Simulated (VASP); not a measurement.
Calculation: optB88-vdW, VASP's PBE PAW potentials (set 64) (plane waves; VASP).

Input for VASP

**POSCAR**
```
Cu3Au
1.0
  3.7812653219   0.0000000000   0.0000000000
  0.0000000000   3.7812653219   0.0000000000
  0.0000000000   0.0000000000   3.7812653219
Cu Au
3 1
Cart
  0.0000000000   1.8906326609   1.8906326609
  1.8906326609   0.0000000000   1.8906326609
  1.8906326609   1.8906326609   0.0000000000
  0.0000000000   0.0000000000   0.0000000000
```

INCAR:
```
SYSTEM = Cu3Au
PREC = Accurate
ENCUT = 520
EDIFF = 1E-7
NELM = 100
ALGO = Normal
LREAL = .FALSE.
LASPH = .TRUE.
ISMEAR = 0
SIGMA = 0.05
GGA = BO
PARAM1 = 0.1833333333
PARAM2 = 0.22
LUSE_VDW = .TRUE.
AGGAC = 0.0
LMAXMIX = 6
LWAVE = .FALSE.
LCHARG = .FALSE.
LORBIT = 11
ICHARG = 11
```

### KPOINTS
```
k-points along high-symmetry lines
15
Line-mode
Reciprocal
  0.000000   0.000000   0.000000 ! GAMMA
  0.000000   0.500000   0.000000 ! X

  0.000000   0.500000   0.000000 ! X
  0.500000   0.500000   0.000000 ! M

  0.500000   0.500000   0.000000 ! M
  0.000000   0.000000   0.000000 ! GAMMA

  0.000000   0.000000   0.000000 ! GAMMA
  0.500000   0.500000   0.500000 ! R

  0.500000   0.500000   0.500000 ! R
  0.000000   0.500000   0.000000 ! X

  0.500000   0.500000   0.500000 ! R
  0.500000   0.500000   0.000000 ! M
```

POTCAR, in this order: Cu Au (PBE.64 set). Program: vasp_std. Read from the step before: CHGCAR.

Output of the run:

### OSZICAR
```
       N       E                     dE             d eps       ncg     rms          rms(c)
DAV:   1     0.369955213857E+03    0.36996E+03   -0.21010E+04  4800   0.277E+03
DAV:   2     0.338776474370E+02   -0.33608E+03   -0.32627E+03  4692   0.449E+02
DAV:   3    -0.113696268905E+00   -0.33991E+02   -0.32644E+02  5476   0.181E+02
DAV:   4    -0.112033866183E+01   -0.10066E+01   -0.10014E+01  5838   0.338E+01
DAV:   5    -0.114092981786E+01   -0.20591E-01   -0.20571E-01  6638   0.360E+00
DAV:   6    -0.114140129431E+01   -0.47148E-03   -0.47138E-03  6546   0.516E-01
DAV:   7    -0.114141214144E+01   -0.10847E-04   -0.10848E-04  6718   0.670E-02
DAV:   8    -0.114141235793E+01   -0.21649E-06   -0.21607E-06  4838   0.886E-03
DAV:   9    -0.114141236575E+01   -0.78253E-08   -0.78743E-08  2976   0.169E-03
   1 F= -.11414124E+01 E0= -.11408683E+01  d E =-.108813E-02
```

File OUTCAR:
```
 val. band max:        7.3839421068   @ k =   0.0000   0.1786   0.0000

 cond. band min:       7.4010291039   @ k =   0.5000   0.5000   0.3571



 k-point     1 :       0.0000    0.0000    0.0000
  band No.  band energies     occupation
      1      -1.5845      2.00000
      2       1.5862      2.00000
      3       1.5862      2.00000
      4       2.3498      2.00000
      5       2.3498      2.00000
      6       2.3498      2.00000
      7       3.3439      2.00000
      8       4.6917      2.00000
      9       4.6917      2.00000
     10       4.6917      2.00000
     11       5.5001      2.00000
     12       5.5001      2.00000
     13       6.0658      2.00000
     14       6.0984      2.00000
     15       6.0984      2.00000
     16       6.2095      2.00000
     17       6.2095      2.00000
     18       6.2095      2.00000
     19       6.3428      2.00000
     20       6.3428      2.00000
     21       6.3428      2.00000
     22       9.1621      0.00000
     23       9.1621      0.00000
     24       9.1621      0.00000
     25      13.5633      0.00000
     26      15.0333      0.00000

 k-point     2 :       0.0000    0.0357    0.0000
  band No.  band energies     occupation
      1      -1.5694      2.00000
      2       1.5919      2.00000
      3       1.5936      2.00000
      4       2.3528      2.00000
      5       2.3534      2.00000
      6       2.3534      2.00000
      7       3.3477      2.00000
      8       4.6878      2.00000
      9       4.6947      2.00000
     10       4.6947      2.00000
     11       5.4952      2.00000
     12       5.5019      2.00000
     13       6.0622      2.00000
     14       6.0922      2.00000
     15       6.0947      2.00000
     16       6.1943      2.00000
     17       6.1943      2.00000
     18       6.2095      2.00000
     19       6.3188      2.00000
     20       6.3188      2.00000
     21       6.3428      2.00000
     22       9.0565      0.00000
     23       9.2090      0.00000
...
```

The density is held fixed in this step, so its total energy and stress have no physical meaning. Unless said otherwise, spin-orbit coupling is left out, though it shifts the bands of the heavy elements here.

The compound is Cu3Au in the L1_2 structure. It was relaxed first.
